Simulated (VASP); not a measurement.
Input:

```
CELL_PARAMETERS angstrom
      2.22963     1.28728     6.86409
     -2.22963     1.28728     6.86409
      0.00000    -2.57455     6.86409
ATOMIC_POSITIONS crystal
  Pb 0.00000 0.00000 0.00000
  I  0.75764 0.75764 0.75764
  I  0.24236 0.24236 0.24236
```

Calculation: LDA (Ceperley-Alder, Perdew-Zunger), VASP's LDA PAW potentials (set 64) (plane waves; VASP). Settings: 400 eV cut-off, 7×7×7 Γ-centred mesh, tetrahedra with Blöchl corrections, potentials Pb_d I.

The cores are frozen, which limits the accuracy of field gradients.

Problem. Give the principal components of the electric field gradient (V/Å²) and the asymmetry η at each nucleus.

Solution. 
| atom | Vxx | Vyy | Vzz | η |
|---|---|---|---|---|
| Pb1 | -4.0 | -4.0 | 8.1 | 0.00 |
| I2 | -15.2 | -15.2 | 30.4 | 0.00 |
| I3 | -15.2 | -15.2 | 30.4 | 0.00 |

The structure comes from a computed database's PbI2 entry (R-3m); how it stands against other phases isn't given here. It was relaxed first, which changed the volume by -13 %.
